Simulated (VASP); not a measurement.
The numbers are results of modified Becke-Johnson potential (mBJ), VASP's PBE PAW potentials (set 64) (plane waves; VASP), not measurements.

A VASP calculation is set up with these files.

File KPOINTS_OPT:
```
k-points along high-symmetry lines
15
Line-mode
Reciprocal
  0.000000   0.000000   0.000000 ! GAMMA
  0.500000   0.500000   0.000000 ! S

  0.000000   0.000000   0.000000 ! GAMMA
  0.000000   0.000000   0.500000 ! Z

  0.000000   0.000000   0.000000 ! GAMMA
  0.500000   0.000000   0.000000 ! X

  0.000000   0.000000   0.000000 ! GAMMA
  0.000000   0.500000   0.000000 ! Y

  0.000000   0.000000   0.000000 ! GAMMA
  0.500000   0.000000   0.500000 ! U

  0.000000   0.000000   0.000000 ! GAMMA
  0.000000   0.500000   0.500000 ! T

  0.500000   0.500000   0.000000 ! S
  0.500000   0.500000   0.500000 ! R

  0.000000   0.000000   0.500000 ! Z
  0.500000   0.500000   0.500000 ! R
```

### INCAR
```
SYSTEM = BAs
PREC = Accurate
ENCUT = 520
EDIFF = 1E-6
NELM = 200
ALGO = Normal
LREAL = .FALSE.
LASPH = .TRUE.
ISMEAR = 0
SIGMA = 0.05
METAGGA = MBJ
LMIXTAU = .TRUE.
LMAXMIX = 4
LWAVE = .FALSE.
LCHARG = .FALSE.
LORBIT = 11
ISIF = 0
```

KPOINTS:
```
Automatic mesh
0
Gamma
5 7 7
0 0 0
```

**POSCAR**
```
BAs
1
    4.7253927245     0.0000000000     0.0000000000
    0.0000000000     3.3468334488     0.0000000000
    0.0000000000     0.0000000000     3.3901623716
B As
2 2
Direct
  0.0006579789   0.0000000000   0.0000000000
  0.5006579789   0.5000000000   0.5000000000
  0.2493420211   0.0000000000   0.5000000000
  0.7493420211   0.5000000000   0.0000000000
```

POTCAR, in this order: B As (PBE.64 set). Program: vasp_std. Read from the step before: WAVECAR.

The resulting files:

### OSZICAR
```
       N       E                     dE             d eps       ncg     rms          rms(c)
DAV:   1     0.231029350675E+03    0.23103E+03   -0.21591E+00  1152   0.187E+01    0.162E+00
DAV:   2     0.230863572597E+03   -0.16578E+00   -0.20828E+00  1152   0.145E+01    0.349E+00
DAV:   3     0.230788088056E+03   -0.75485E-01   -0.63439E-02  1464   0.177E+00    0.406E+00
DAV:   4     0.231115736064E+03    0.32765E+00   -0.98643E-03  1388   0.917E-01    0.344E+00
DAV:   5     0.231842998944E+03    0.72726E+00   -0.91855E-02  1288   0.224E+00    0.219E+00
DAV:   6     0.232129736187E+03    0.28674E+00   -0.17314E-02  1252   0.887E-01    0.163E+00
DAV:   7     0.232196526455E+03    0.66790E-01   -0.22121E-03  1424   0.466E-01    0.143E+00
DAV:   8     0.232185710647E+03   -0.10816E-01   -0.80017E-03  1376   0.599E-01    0.870E-01
DAV:   9     0.232193464559E+03    0.77539E-02   -0.38478E-03  1436   0.424E-01    0.410E-01
DAV:  10     0.232216256863E+03    0.22792E-01   -0.93914E-04  1524   0.217E-01    0.166E-01
DAV:  11     0.232205878719E+03   -0.10378E-01   -0.76573E-04  1296   0.248E-01    0.190E-02
DAV:  12     0.232206911611E+03    0.10329E-02   -0.39922E-04  1216   0.172E-01    0.405E-02
DAV:  13     0.232203527191E+03   -0.33844E-02   -0.75181E-05  1264   0.794E-02    0.688E-03
DAV:  14     0.232204877239E+03    0.13500E-02   -0.95745E-06  1392   0.263E-02    0.155E-02
DAV:  15     0.232203089329E+03   -0.17879E-02   -0.33881E-06  1256   0.166E-02    0.364E-03
DAV:  16     0.232203769284E+03    0.67995E-03   -0.40515E-07   680   0.706E-03    0.112E-03
DAV:  17     0.232204130245E+03    0.36096E-03   -0.71355E-08   640   0.304E-03    0.414E-04
DAV:  18     0.232204129328E+03   -0.91705E-06   -0.23382E-08   620   0.113E-03
   1 F= 0.23220413E+03 E0= 0.23220413E+03  d E =-.594725E-14
       N       E                     dE             ncg
       N       E                     dE             ncg
       N       E                     dE             ncg
```

File OUTCAR:
```
------------------------ aborting loop because EDIFF is reached ----------------------------------------
  volume of cell :       53.62
      direct lattice vectors                 reciprocal lattice vectors
     4.725392724  0.000000000  0.000000000     0.211622622  0.000000000  0.000000000
     0.000000000  3.346833449  0.000000000     0.000000000  0.298789891  0.000000000
     0.000000000  0.000000000  3.390162372     0.000000000  0.000000000  0.294971122
  FREE ENERGIE OF THE ION-ELECTRON SYSTEM (eV)
  ---------------------------------------------------
  free  energy   TOTEN  =       232.2041293280 eV

  energy  without entropy=      232.2041293280  energy(sigma->0) =      232.20412933

     CMBJ =    1.0000

     CMBJA=   -0.0120

     CMBJB=    1.0230

     CMBJE=    0.5000

    CMBJ =    1.2139

 total charge

# of ion       s       p       d       tot
------------------------------------------
    1        0.672   1.175   0.000   1.847
    2        0.672   1.175   0.000   1.847
    3        1.197   1.720   0.105   3.022
    4        1.197   1.720   0.105   3.022
--------------------------------------------------
tot          3.738   5.791   0.210   9.739
```
(Selected blocks of OUTCAR.)

OUTCAR:
```
 val. band max:        6.1476863020   @ k =   0.0000   0.0000   0.0000

 cond. band min:       7.7425222964   @ k =   0.2000   0.0000   0.0000


 Fermi energy:         6.3910588661

 k-point     1 :       0.0000    0.0000    0.0000
  band No.  band energies     occupation
      1      -9.3176      2.00000
      2      -4.9201      2.00000
      3      -2.5184      2.00000
      4       1.9349      2.00000
      5       2.1362      2.00000
      6       6.0046      2.00000
      7       6.1224      2.00000
      8       6.1477      2.00000
      9       7.8796      0.00000
     10       8.2167      0.00000
     11       9.8268      0.00000
     12       9.8579      0.00000

 k-point     2 :       0.2000    0.0000    0.0000
  band No.  band energies     occupation
      1      -9.0926      2.00000
      2      -5.9503      2.00000
      3      -1.2150      2.00000
      4       2.1647      2.00000
      5       2.3637      2.00000
      6       5.1976      2.00000
      7       5.2069      2.00000
      8       5.3544      2.00000
      9       7.7425      0.00000
     10       8.9377      0.00000
     11       9.3947      0.00000
     12      10.8937      0.00000

 k-point     3 :       0.4000    0.0000    0.0000
  band No.  band energies     occupation
      1      -8.4252      2.00000
      2      -7.3449      2.00000
      3       0.9585      2.00000
      4       2.8408      2.00000
      5       3.0320      2.00000
      6       3.2093      2.00000
      7       3.9107      2.00000
      8       4.0866      2.00000
      9       7.9765      0.00000
     10       8.5956      0.00000
     11      10.4112      0.00000
     12      12.2365      0.00000

 k-point     4 :       0.0000    0.1429    0.0000
  band No.  band energies     occupation
      1      -9.0881      2.00000
      2      -4.8776      2.00000
      3      -2.3948      2.00000
      4       1.1637      2.00000
      5       2.1348      2.00000
      6       4.6773      2.00000
...
```

mBJ is a potential without an energy functional, so only the levels count.

The compound is BAs in the zinc blende structure. This cell is a film held at an in-plane strain of -1 % and -1 %.
